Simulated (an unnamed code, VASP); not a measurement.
## Hf2CO2 in VASP and in the unnamed code

```
O Hf C
1.0
     3.23664    0.00000    0.00000
    -1.61832    2.80301    0.00000
     0.00000    0.00000   25.98000
O Hf C
2 2 1
Direct
  0.33333 0.66667 0.52897
  0.66667 0.33333 0.70533
  0.66667 0.33333 0.56442
  0.33333 0.66667 0.66958
  0.00000 0.00000 0.61699
```

Alike in both runs: task single point; functional PBEsol; dispersion D4; k mesh 12 × 12 × 1; occupations gaussian, width 0.04 eV; no spin polarisation.

|  | VASP | unnamed code |
| --- | --- | --- |
| version | VASP 6.6.1 | unnamed code |
| potentials or method | VASP PAW PBE potentials, release 64 (O, Hf_pv, C) | scalar-relativistic, plane waves, PAW |
| plane-wave cutoff (eV) | 520 | 420 |
| valence electrons in the cell | 36 | 68 |

|  | VASP | unnamed code | unnamed code less VASP |
| --- | --- | --- | --- |
| gap on the k mesh at the Fermi level (eV) | 0.96 | 0.92 | -0.038 |
| least direct gap on the mesh (eV) | 2.11 | 2.09 | -0.013 |
| rms of the force components (eV/Å) | 0.056 | 0.038 | -0.0179 |

The two sets of potentials don't hold the same shells in valence. The unnamed code warned: «pseudo_functional_mismatch».

Caveats: the PAW data sets were made with another functional, which shifts forces and pressure a little (VASP); spin-orbit coupling is left out, which moves the levels of the heavy elements. Expect the measured gap to be larger: semilocal functionals such as PBEsol lack the derivative discontinuity.

Run times:

- unnamed code: 7.8 s of wall time on 2 threads of an Intel Xeon 6975P-C (Granite Rapids), started by `dft run input.yaml --threads 2 --pin off --max-ram 5120MiB --backend cpu --events-out ev --progress --plain --runs-dir out`.

Each time is that of a single run on a shared host, so it is rough. A time includes anything else that the run computed. The unnamed code was a development build. These times show the scale of the cost.
